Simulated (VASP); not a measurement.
OSZICAR of a VASP run on Li2Se (antifluorite):

OSZICAR:
```
       N       E                     dE             d eps       ncg     rms          rms(c)
DAV:   1     0.369089742619E+02    0.36909E+02   -0.60942E+03   400   0.131E+03
DAV:   2    -0.624034975642E+01   -0.43149E+02   -0.41876E+02   500   0.197E+02
DAV:   3    -0.114777851616E+02   -0.52374E+01   -0.52189E+01   672   0.552E+01
DAV:   4    -0.117640920056E+02   -0.28631E+00   -0.28603E+00   630   0.121E+01
DAV:   5    -0.117669472786E+02   -0.28553E-02   -0.28551E-02   578   0.131E+00    0.277E+00
DAV:   6    -0.115824008431E+02    0.18455E+00   -0.30759E-01   428   0.244E+00    0.170E+00
DAV:   7    -0.115573315873E+02    0.25069E-01   -0.15014E-01   540   0.187E+00    0.681E-01
DAV:   8    -0.115603640882E+02   -0.30325E-02   -0.17715E-02   516   0.998E-01    0.183E-01
DAV:   9    -0.115603460166E+02    0.18072E-04   -0.13870E-03   556   0.205E-01    0.925E-02
DAV:  10    -0.115604824059E+02   -0.13639E-03   -0.24440E-04   436   0.114E-01    0.329E-02
DAV:  11    -0.115604839147E+02   -0.15088E-05   -0.16725E-05   544   0.372E-02    0.105E-02
DAV:  12    -0.115604859402E+02   -0.20255E-05   -0.22060E-06   436   0.124E-02    0.186E-03
DAV:  13    -0.115604858462E+02    0.93949E-07   -0.97850E-08   246   0.355E-03
   1 F= -.99169195E+01 E0= -.99169195E+01  d E =-.991692E+01
       N       E                     dE             d eps       ncg     rms          rms(c)
DAV:   1    -0.117318952418E+02   -0.17141E+00   -0.43372E+00   410   0.161E+01    0.299E+00
DAV:   2    -0.115637999818E+02    0.16810E+00   -0.54030E-01   454   0.609E+00    0.156E+00
DAV:   3    -0.115246353266E+02    0.39165E-01   -0.14424E-01   420   0.221E+00    0.728E-01
DAV:   4    -0.115228555034E+02    0.17798E-02   -0.78556E-03   580   0.642E-01    0.229E-01
DAV:   5    -0.115226884829E+02    0.16702E-03   -0.22214E-03   670   0.310E-01    0.120E-01
DAV:   6    -0.115225645196E+02    0.12396E-03   -0.23987E-04   564   0.139E-01    0.223E-02
DAV:   7    -0.115225661454E+02   -0.16258E-05   -0.29979E-05   490   0.416E-02    0.570E-03
DAV:   8    -0.115225660350E+02    0.11037E-06   -0.41823E-07   262   0.661E-03
   2 F= -.10008631E+02 E0= -.10008631E+02  d E =-.917111E-01
       N       E                     dE             d eps       ncg     rms          rms(c)
DAV:   1    -0.115142003960E+02    0.83657E-02   -0.64795E-01   410   0.617E+00    0.113E+00
DAV:   2    -0.114898358901E+02    0.24365E-01   -0.87749E-02   472   0.236E+00    0.617E-01
DAV:   3    -0.114837251079E+02    0.61108E-02   -0.21651E-02   418   0.885E-01    0.274E-01
DAV:   4    -0.114834573439E+02    0.26776E-03   -0.10043E-03   602   0.234E-01    0.979E-02
DAV:   5    -0.114834337065E+02    0.23637E-04   -0.25292E-04   744   0.113E-01    0.453E-02
DAV:   6    -0.114834161743E+02    0.17532E-04   -0.26865E-05   656   0.516E-02    0.869E-03
DAV:   7    -0.114834161695E+02    0.48083E-08   -0.36529E-06   374   0.149E-02
   3 F= -.10017726E+02 E0= -.10017726E+02  d E =-.100807E+00
```

Q: Which electronic solver shows in the log?

A: It is blocked Davidson (ALGO = Normal, or the opening steps of other solvers). The INCAR had ALGO = Normal.

Q: Can the final energy be trusted as converged?

A: Self-consistency was reached. It stopped with EDIFF = 1E-6, NELM = 100, NSW = 40 and EDIFFG = -0.02 after 3 ionic steps (PBEsol GGA, plane waves, VASP's PBE PAW potentials (set 64)). Energy and stress use the plane-wave basis of the starting cell.

The compound is Li2Se in the antifluorite structure. This run relaxes it under an external pressure of 5 GPa. Symmetry was kept, so distortions that lower it aren't found.
